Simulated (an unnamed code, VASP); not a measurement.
# Zr2NO2 in two plane-wave programs, part 2 of 2

Wanted: the spread between two codes on one cell, functional and k mesh. The cell is taken from a series of runs on this material, whose earlier steps may have relaxed, scaled, displaced or heated it; both programs get it as it stands.

VASP 6.6.1 and the unnamed code.

So far: Starting point; VASP: single point, PBEsol, pair 1.

## 3. The unnamed code: single point, PBEsol, pair 1

Level of this step: the unnamed code beside VASP: Kohn-Sham DFT, plane waves, PBEsol (unnamed code).

The unnamed code runs on its PAW soft_1 files.

The same cell, functional, mesh and smearing now go to the unnamed code, which takes its cutoff from its data sets.

input.yaml

```yaml
crystal:
  lattice:
    - [3.229210124, 0.0, 0.0]
    - [1.614605062, 8.3897340047, 0.0]
    - [0.0, 0.0, 32.6]
  atoms:
    - { symbol: "N", position: [1.0, 0.0, 0.3067484663] }
    - { symbol: "N", position: [0.3333333333, 0.3333333333, 0.3067484663] }
    - { symbol: "N", position: [0.6666666667, 0.6666666667, 0.3067484663] }
    - { symbol: Zr, position: [0.8888888889, 0.2222222222, 0.3479127942] }
    - { symbol: Zr, position: [0.2222222222, 0.5555555556, 0.3479127942] }
    - { symbol: Zr, position: [0.5555555556, 0.8888888889, 0.3479127942] }
    - { symbol: Zr, position: [0.4444444444, 0.1111111111, 0.2655841384] }
    - { symbol: Zr, position: [0.7777777778, 0.4444444444, 0.2655841384] }
    - { symbol: Zr, position: [0.1111111111, 0.7777777778, 0.2655841384] }
    - { symbol: O, position: [0.4444444444, 0.1111111111, 0.3776604767] }
    - { symbol: O, position: [0.7777777778, 0.4444444444, 0.3776604767] }
    - { symbol: O, position: [0.1111111111, 0.7777777778, 0.3776604767] }
    - { symbol: O, position: [0.8888888889, 0.2222222222, 0.2358364559] }
    - { symbol: O, position: [0.2222222222, 0.5555555556, 0.2358364559] }
    - { symbol: O, position: [0.5555555556, 0.8888888889, 0.2358364559] }
  periodic: [true, true, false]
kpoints:
  mp_grid: { grid: [12, 12, 1] }
hamiltonian:
  xc: pbesol
  pseudopotentials: { kind: paw, paw: { folder: soft_1 }, xc_functional: pbe }
scf:
  occupations: { method: methfessel_paxton, width: 0.2 }
output:
  forces: true
  stress: true
  eigenvalues: true
```

The run is started by

```sh
> dft run input.yaml --threads 4 --pin off --max-ram 16384MiB --backend cpu --events-out ev --progress --plain --runs-dir out
```

Numbers of over 12 decimals in the logs are rounded to 6 here.

What it wrote:

```text
Engine: dft, aarch64-unknown-linux-gnu
Pseudopotentials: kind: paw
Pseudopotential: N, paw, valence charge 5, recommended cutoff 420 eV (normal), soft_1/N.paw
Pseudopotential: Zr, paw, valence charge 12, recommended cutoff 420 eV (normal), soft_1/Zr.paw
Pseudopotential: O, paw, valence charge 6, recommended cutoff 420 eV (normal), soft_1/O.paw
Functional definition: PBEsol
  exchange = pbesol_x
  correlation = pbesol_c
Crystal: 15 atoms, lattice volume = 883.206 Å³
Basis set: ecut = 420 eV, 17329 PW (Γ), exchange–correlation on 48×120×450 points (8 copies of the dense FFT grid, shifted against one another)
Bands: 77, of which v1, the nominal top of the filled ones, is band 62 counted from 1 (61 counted from 0)
Symmetry: 12 space group operations
Space group: P-3m1 (ITA 164), of the structure as read, at distance tolerance 9.6e-5 Å
k-points: 43 of 144
Non-local potential: N, projectors of the file, l = 0: 2, l = 1: 2, l = 2: 1
Non-local potential: Zr, projectors of the file, l = 0: 3, l = 1: 2, l = 2: 2, l = 3: 1
Non-local potential: O, projectors of the file, l = 0: 2, l = 1: 2, l = 2: 1
PAW form: soft (Blöchl's): semilocal exchange-correlation on the pseudo side does not see the compensation charge
PAW frozen core: N, regenerated for the run's functional, and the local potential with it (the file was generated under x = pbe(κ = 0.804, μ = 0.219515), c = pbe(β = 0.066725))
PAW frozen core: Zr, regenerated for the run's functional, and the local potential with it (the file was generated under x = pbe(κ = 0.804, μ = 0.219515), c = pbe(β = 0.066725))
PAW frozen core: O, regenerated for the run's functional, and the local potential with it (the file was generated under x = pbe(κ = 0.804, μ = 0.219515), c = pbe(β = 0.066725))
PAW one-centre angular grid: N, 110 points (default); XC on 64 Gauss nodes
PAW one-centre angular grid: Zr, 590 points (default); XC on 64 Gauss nodes
PAW one-centre angular grid: O, 110 points (default); XC on 64 Gauss nodes
Initial density: superposition of atomic densities (neutral atoms: chi_scale 0, normalization atom)
Initial wavefunctions: pseudopotential atomic-orbital guess
Functional: x = pbesol(κ = 0.804, μ = 0.123457), c = pbesol(β = 0.046)
SCF iter   1: F=—  HF=-29312.824050 eV  |F-HF|=—  |Δ(HF+E_count)|=         —  Δρ=7.59e-2  dr2=6.04e1  ethr=3.10e-3  ⟨swp⟩=11.9  Hψ=22413  notcnv=0
preconditioner: auto → LDOS  [metal: Δε(μ)=0.043 eV  Ē_g=12.089 eV  σ=0.200 eV  W_gap=0.18  n_scr=84 (ndim 8)  ℏωp=10.8 eV  f_vac=0.748  D(μ)=3.91/eV (n_scr^D=18)  β→1.0]
SCF iter   2: F=—  HF=-29312.336262 eV  |F-HF|=—  |Δ(HF+E_count)|=   4.88e-1  S|Δr|=    0.00e0  Δρ=9.22e-2  dr2=7.03e1  ethr=3.10e-3  ⟨swp⟩=7.5  Hψ=11692  notcnv=0  defer=322
SCF iter   3: F=—  HF=-29296.728885 eV  |F-HF|=—  |Δ(HF+E_count)|=    1.56e1  S|Δr|=    0.00e0  Δρ=9.31e-3  dr2=4.17e-1  ethr=3.10e-3  ⟨swp⟩=6.2  Hψ=11760  notcnv=0  defer=289
SCF iter   4: F=—  HF=-29296.695485 eV  |F-HF|=—  |Δ(HF+E_count)|=   3.34e-2  S|Δr|=    0.00e0  Δρ=2.93e-3  dr2=8.26e-2  ethr=3.39e-4  ⟨swp⟩=3.8  Hψ=8634  notcnv=0  defer=286
SCF iter   5: F=—  HF=-29296.677660 eV  |F-HF|=—  |Δ(HF+E_count)|=   1.78e-2  S|Δr|=    0.00e0  Δρ=8.22e-4  dr2=6.33e-3  ethr=6.71e-5  ⟨swp⟩=2.7  Hψ=6034  notcnv=0  defer=286
SCF iter   6: F=—  HF=-29296.676420 eV  |F-HF|=—  |Δ(HF+E_count)|=   1.24e-3  S|Δr|=    0.00e0  Δρ=2.49e-4  dr2=6.71e-4  ethr=5.15e-6  ⟨swp⟩=4.0  Hψ=8201  notcnv=0  defer=286
SCF iter   7: F=—  HF=-29296.676300 eV  |F-HF|=—  |Δ(HF+E_count)|=   1.20e-4  S|Δr|=    0.00e0  Δρ=3.33e-5  dr2=1.49e-5  ethr=5.46e-7  ⟨swp⟩=3.6  Hψ=7675  notcnv=0  defer=286
SCF iter   8: F=—  HF=-29296.676023 eV  |F-HF|=—  |Δ(HF+E_count)|=   2.77e-4  S|Δr|=    0.00e0  Δρ=8.38e-6  dr2=4.73e-7  ethr=1.21e-8  ⟨swp⟩=3.1  Hψ=7254  notcnv=0  defer=284
SCF iter   9: F=—  HF=-29296.676025 eV  |F-HF|=—  |Δ(HF+E_count)|=   1.62e-6  S|Δr|=    0.00e0  Δρ=4.77e-6  dr2=2.21e-7  ethr=8.13e-11  ⟨swp⟩=27.0  Hψ=30111  notcnv=0
SCF iter  10: F=-29296.676025 eV  HF=-29296.676025 eV  |F-HF|=9.63e-8  |Δ(HF+E_count)|=   8.49e-8  S|Δr|=    0.00e0  Δρ=7.07e-7  dr2=5.55e-9  ethr=8.13e-11  ⟨swp⟩=5.4  Hψ=15993  notcnv=0
SCF 1 converged in 10 iterations: F = -29296.676025 eV  dr2 = 5.55e-9
  greatest PAW one-centre occupation: 0.996 electrons in one spin orbital (limit 2), on the Zr atom at site 8 (counted from 0), in its partial waves of l = 0
SCF converged after 10 iterations
Stability not checked: this state was not tested for a lower state beside it, because cold or Methfessel-Paxton smearing, or corrected tetrahedra, fill the levels in a way that the test cannot read (fill_not_monotonic; see scf.lower_state_search)
Free energy (F): -29296.676025 eV
Harris-Foulkes:  -29296.676025 eV  (|F-HF|=9.63e-8)
Internal energy: -29296.665814 eV  (E = F + TS)
E sigma→0 (E₀):  -29296.673472 eV
Entropy (-TS):   -0.010211 eV (-0.681 meV/atom)
Fermi energy:    -4.808745 eV
--- Per-component energies (eV) ---
  E_band       = -2788.629219
  E_kinetic    = 3303.261930
  E_local      = -319373.608236  (includes V_loc(G=0)·N_el)
  E_nonlocal   = 867.450654
  E_hartree    = 157588.873174
  E_xc         = -1532.358401
  E_vxc        = -1875.878979  (∫ρ·V_xc dr)
  E_paw        = -18766.011628  (= ΣΔE_a)
  E_vpaw       = -887.627506  (= ΣTr[D̂ρ^β])
  E_aug_tail   = 0.007060  (compensation charges beyond the density's cutoff)
  E_ewald      = 148614.429283
  E_core_change = 1.290350  (= ΣΔE_core)
  E_smearing   = -0.010211  (= −TS)
  E_closure    = -0.000000  (closes the sum)
  Σ components = -29296.676025   (vs F -29296.676025, Δ=0.00e0)
--- Forces (eV/Å), atoms counted from 1 ---
  atom   1  N      0.00000000     0.00000000     0.00000000
  atom   2  N      0.00000000     0.00000000    -0.00000000
  atom   3  N     -0.00000000     0.00000000     0.00000000
  atom   4  Zr    -0.00000000    -0.02520977    -0.01824226
  atom   5  Zr     0.00000000    -0.02520977    -0.01824226
  atom   6  Zr    -0.00000000    -0.02520977    -0.01824226
  atom   7  Zr     0.00000000     0.02520977     0.01824226
  atom   8  Zr    -0.00000000     0.02520977     0.01824226
  atom   9  Zr     0.00000000     0.02520977     0.01824226
  atom  10  O      0.00000000     0.02302938     0.01575016
  atom  11  O      0.00000000     0.02302938     0.01575016
  atom  12  O      0.00000000     0.02302938     0.01575016
  atom  13  O      0.00000000    -0.02302938    -0.01575016
  atom  14  O     -0.00000000    -0.02302938    -0.01575016
  atom  15  O      0.00000000    -0.02302938    -0.01575016
  max |Σ_I F_I| component: 3.47e-18 eV/Å
--- 2D stress c σ (N/m, compression-positive) ---
       -0.074271       0.000000       0.000000
        0.000000       0.007900       0.000000
        0.000000       0.000000       0.000000
  P = ½ c Tr σ = -0.0332 N/m
--- Band table (eV; the first three rows and the last of 43) ---
  k-point 0: bands = [... 58 lower, -7.8583, -7.8571, -5.2718, -5.2718, -4.3341, -4.3330, -3.9863, -2.9389, ... 11 higher]
  k-point 1: bands = [... 58 lower, -7.9056, -7.8777, -5.3173, -5.2191, -4.3291, -4.3054, -4.0004, -3.0206, ... 11 higher]
  k-point 2: bands = [... 58 lower, -8.0406, -7.9330, -5.3548, -5.1587, -4.3388, -4.2260, -4.0142, -3.1260, ... 11 higher]
  k-point 42: bands = [... 58 lower, -8.4252, -8.4252, -5.2016, -5.2016, -4.3394, -3.5779, -2.8711, -2.8711, ... 11 higher]
```

Run time: 56 s. Hardware: 4 threads of Arm Neoverse V2, shared host; peak memory 3.1 GiB.

In the SCF lines HF is the Harris–Foulkes energy and dr2 the Hartree energy of the density residual, in eV; the loop may stop once dr2 is under the threshold and the program's other checks hold. Hψ counts applications of the Hamiltonian.

## 4. Comparison

Known differences besides the potentials themselves: the unnamed code cuts the interaction across the vacuum, VASP repeats the sheet with a dipole correction (LDIPOL); the cutoff is 420 eV in the unnamed code and 520 eV in VASP; the unnamed code makes its cores anew for this functional, VASP keeps those of its PBE data sets. Total energies have different zeros and are not compared.

Forces on 7 of the 15 atoms, those with the largest forces and the largest differences (eV/Å; atoms numbered as in POSCAR):

```tsv
atom	unnamed code x, y, z	VASP x, y, z
Zr4	0.000, -0.025, -0.018	0.000, -0.025, -0.028
O10	0.000, 0.023, 0.016	0.000, 0.023, 0.051
O11	0.000, 0.023, 0.016	0.000, 0.023, 0.051
O12	0.000, 0.023, 0.016	0.000, 0.023, 0.051
O13	0.000, -0.023, -0.016	0.000, -0.023, -0.051
O14	0.000, -0.023, -0.016	0.000, -0.023, -0.051
O15	0.000, -0.023, -0.016	0.000, -0.023, -0.051
```

The forces differ by 14 meV/Å r.m.s., which is 54.5 % of the r.m.s. force of 0.025 eV/Å (both taken over all components). Where the cell holds vacuum, a pressure given here is an average over it and none of the material.

## 5. VASP: single point, PBEsol, pair 2

A single point takes one fixed geometry, so differences don't come from the geometry; what else differs is listed under the comparison.

INCAR

```
SYSTEM = Zr2NO2
PREC = Accurate
ENCUT = 520
EDIFF = 1E-06
NELM = 120
ISMEAR = 1
SIGMA = 0.2
LREAL = .FALSE.
ALGO = Normal
GGA = PS
NBANDS = 76
LASPH = .TRUE.
LORBIT = 11
LWAVE = .FALSE.
LCHARG = .FALSE.
ISIF = 2
LDIPOL = .TRUE.
IDIPOL = 3
DIPOL = 0.5 0.5 0.307
LVHAR = .TRUE.
GGA_COMPAT = .FALSE.
NELMDL = -8
KPAR = 4
```

POSCAR

```
Zr2NO2
1.0
    3.2292101240      0.0000000000      0.0000000000
    1.6146050620      8.3897340047      0.0000000000
    0.0000000000      0.0000000000     32.6000000000
N Zr O
3 6 6
Direct
    0.9976401918      0.0047196165      0.3065747655
    0.3356931897      0.3286136206      0.3069221706
    0.6666666907      0.6666666185      0.3067484680
    0.8883886243      0.2232227513      0.3485626828
    0.2209379277      0.5581241445      0.3474755830
    0.5573401959      0.8853196082      0.3477001104
    0.4449447571      0.1101104857      0.2649342534
    0.7759931856      0.4480136288      0.2657968257
    0.1123954537      0.7752090925      0.2660213531
    0.4446639820      0.1106720359      0.3770182982
    0.7794036463      0.4411927074      0.3775291958
    0.1092657732      0.7814684536      0.3784339531
    0.8886693994      0.2226612011      0.2364786380
    0.2240676083      0.5518647835      0.2350629830
    0.5539297352      0.8921405296      0.2359677402
```

KPOINTS

```
Automatic mesh
0
Gamma
12 12 1
0 0 0
```

The projector-augmented-wave data sets are N, Zr_sv and O (PBE family, release 64).

The run is started by

```sh
> mpirun -np 4 vasp_std
```

What it wrote:

```text
[banner, memory and clock lines left out]
running    4 mpi-ranks, on    1 nodes
[...]
[... a notice as in an earlier step ...]

 LDA part: xc-table for (Slater+PW92), standard interpolation
 POSCAR, INCAR and KPOINTS ok, starting setup
[...]
entering main loop
       N       E                     dE             d eps       ncg     rms          rms(c)
DAV:   1     0.134216771948E+04    0.13422E+04   -0.58251E+04  8224   0.132E+03
DAV:   2     0.149190994947E+02   -0.13272E+04   -0.13049E+04  8996   0.372E+02
DAV:   3    -0.161800879760E+03   -0.17672E+03   -0.17484E+03  8152   0.126E+02
DAV:   4    -0.175414629369E+03   -0.13614E+02   -0.13573E+02 11392   0.348E+01
[...]
DAV:  29    -0.151133275699E+03   -0.19738E-05   -0.42021E-08  4024   0.493E-04    0.741E-05
DAV:  30    -0.151133276746E+03   -0.10471E-05   -0.12843E-08  3840   0.347E-04    0.973E-05
DAV:  31    -0.151133277298E+03   -0.55224E-06    0.31425E-09  3784   0.210E-04
   1 F= -.15113328E+03 E0= -.15112907E+03  d E =-.126358E-01
```

Hardware: 4 MPI ranks of Intel Xeon 6975P-C (Granite Rapids), shared host.

Parts of OUTCAR (step 5):

```text
  Total        0.0599622      1.2238297      0.3172158      0.0000000      0.5189136      0.0000000
  in kB        0.1087743      2.2200843      0.5754443      0.0000000      0.9413336      0.0000000
  external PRESSURE =       0.9681010 kB  Pullay stress =       0.0000000 kB

 POSITION                                       TOTAL-FORCE (eV/Angst)
 -----------------------------------------------------------------------------------
      3.22921      0.03960      9.99434         0.000000     -0.154072     -0.028365
      1.61461      2.75698     10.00566         0.000000      0.154072      0.028365
      3.22921      5.59316     10.00000        -0.000000      0.000000     -0.000000
      3.22921      1.87278     11.36314        -0.000000     -0.137446      0.183927
      1.61461      4.68251     11.32770         0.000000      0.059783     -0.104363
      3.22921      7.42760     11.33502         0.000000     -0.227292     -0.026719
      1.61461      0.92380      8.63686         0.000000      0.137446     -0.183927
      3.22921      3.75872      8.66498        -0.000000      0.227292      0.026719
      1.61461      6.50380      8.67230         0.000000     -0.059783      0.104363
      1.61461      0.92851     12.29080         0.000000      0.095675      0.022345
      3.22921      3.70149     12.30745         0.000000      0.133327      0.051408
      1.61461      6.55631     12.33695         0.000000      0.061125      0.014206
      3.22921      1.86807      7.70920        -0.000000     -0.095675     -0.022345
      1.61461      4.63000      7.66305        -0.000000     -0.061125     -0.014206
      3.22921      7.48482      7.69255         0.000000     -0.133327     -0.051408
 -----------------------------------------------------------------------------------
    total drift:                                0.000014      0.000064      0.000117

  FREE ENERGIE OF THE ION-ELECTRON SYSTEM (eV)
  ---------------------------------------------------
  free  energy   TOTEN  =      -151.1332772979 eV

  energy  without entropy=     -151.1206414766  energy(sigma->0) =     -151.12906536

[... 2 parts as in an earlier step ...]

[... 1 further part left out ...]
[key lines of the parts left out:]
E-fermi :  -1.9101
```

The run ends at a pressure of 0.10 GPa, with forces up to 0.23 eV/Å.

## 6. The unnamed code: single point, PBEsol, pair 2

The same cell, functional, mesh and smearing now go to the unnamed code, which takes its cutoff from its data sets.

The cell is taken from a series of runs on this material, whose earlier steps may have relaxed, scaled, displaced or heated it; both programs get it as it stands.

input.yaml

```yaml
crystal:
  lattice:
    - [3.229210124, 0.0, 0.0]
    - [1.614605062, 8.3897340047, 0.0]
    - [0.0, 0.0, 32.6]
  atoms:
    - { symbol: "N", position: [0.9976401918, 0.0047196164, 0.3065747655] }
    - { symbol: "N", position: [0.3356931898, 0.3286136205, 0.3069221706] }
    - { symbol: "N", position: [0.666666704, 0.6666665919, 0.306748469] }
    - { symbol: Zr, position: [0.8883885689, 0.2232228622, 0.3485626787] }
    - { symbol: Zr, position: [0.2209378856, 0.5581242289, 0.347475588] }
    - { symbol: Zr, position: [0.5573401656, 0.8853196688, 0.3477001] }
    - { symbol: Zr, position: [0.4449447017, 0.1101105966, 0.2649342493] }
    - { symbol: Zr, position: [0.7759931553, 0.4480136894, 0.2657968153] }
    - { symbol: Zr, position: [0.1123954116, 0.7752091769, 0.2660213582] }
    - { symbol: O, position: [0.4446639934, 0.1106720131, 0.3770182871] }
    - { symbol: O, position: [0.7794036386, 0.4411927228, 0.3775291829] }
    - { symbol: O, position: [0.1092657603, 0.7814684794, 0.3784339554] }
    - { symbol: O, position: [0.8886694108, 0.2226611783, 0.2364786269] }
    - { symbol: O, position: [0.2240675953, 0.5518648093, 0.2350629853] }
    - { symbol: O, position: [0.5539297274, 0.8921405451, 0.2359677273] }
  periodic: [true, true, false]
kpoints:
  mp_grid: { grid: [12, 12, 1] }
hamiltonian:
  xc: pbesol
  pseudopotentials: { kind: paw, paw: { folder: soft_1 }, xc_functional: pbe }
scf:
  occupations: { method: methfessel_paxton, width: 0.2 }
output:
  forces: true
  stress: true
  eigenvalues: true
```

The run is started by

```sh
> dft run input.yaml --threads 4 --pin off --max-ram 16384MiB --backend cpu --events-out ev --progress --plain --runs-dir out
```

What it wrote:

```text
[...]
k-point 0: bands = [... 58 lower, -7.8340, -7.8223, -5.4148, -5.1219, -4.3205, -4.3137, -3.9912, -2.9945, ... 11 higher]
  k-point 1: bands = [... 58 lower, -7.8813, -7.8404, -5.4196, -5.1103, -4.3082, -4.2941, -4.0050, -3.0336, ... 11 higher]
  k-point 2: bands = [... 58 lower, -8.0127, -7.8914, -5.4309, -5.0775, -4.3171, -4.2185, -4.0179, -3.1226, ... 11 higher]
  k-point 42: bands = [... 58 lower, -8.4411, -8.3820, -5.2495, -5.2292, -4.2581, -3.5327, -2.9325, -2.8358, ... 11 higher]
[key lines of the parts left out:]
SCF converged after 11 iterations
Free energy (F): -29296.689599 eV
Fermi energy:    -4.846261 eV
P = ½ c Tr σ = 0.0341 N/m
```

Run time: 67 s. Hardware: 4 threads of Arm Neoverse V2, shared host; peak memory 3.1 GiB.

## 7. Side by side

Forces on 9 of the 15 atoms, those with the largest forces and the largest differences (eV/Å; atoms numbered as in POSCAR):

```tsv
atom	unnamed code x, y, z	VASP x, y, z
N1	0.000, -0.151, -0.029	0.000, -0.154, -0.028
N2	0.000, 0.151, 0.029	0.000, 0.154, 0.028
Zr4	0.000, -0.130, 0.199	0.000, -0.137, 0.184
Zr6	0.000, -0.233, -0.014	0.000, -0.227, -0.027
Zr7	0.000, 0.130, -0.199	0.000, 0.137, -0.184
Zr8	0.000, 0.233, 0.014	0.000, 0.227, 0.027
O11	0.000, 0.120, 0.015	0.000, 0.133, 0.051
O12	0.000, 0.065, -0.023	0.000, 0.061, 0.014
O15	0.000, -0.120, -0.015	0.000, -0.133, -0.051
```

The forces differ by 14 meV/Å r.m.s., which is 16.3 % of the r.m.s. force of 0.089 eV/Å (both taken over all components). Where the cell holds vacuum, a pressure given here is an average over it and none of the material.

## 8. Outcome

```
r.m.s. force difference (single point, PBEsol, pair 1) : 14 meV/Å
r.m.s. force difference (single point, PBEsol, pair 2) : 14 meV/Å
```

**Reading.** The r.m.s. force difference is 14 meV/Å (single point, PBEsol, pair 2), beyond the 12 meV/Å picked in this series as the mark of a large difference. What causes the difference of the single point, PBEsol, pair 1 pair stays open here. What causes the difference of the single point, PBEsol, pair 2 pair stays open here. Such differences can come from data sets, numerical settings and the points named under the comparisons, not from the functional's error against experiment.

[Lines on the potential files, build, host, timing and source positions are cut from VASP's logs without a mark.]

[Logs are printed without paths, hosts, clocks, repeated set-up lines and the standing remarks that a program may print on its own settings, such as how far it seeks lower states.]

[Hosts, paths, dates, database ids (printed as entryN), source tags and the programs' standing remarks are cut or masked in the printed files.]

[VASP runs that did not converge can be left out without a line of their own.]
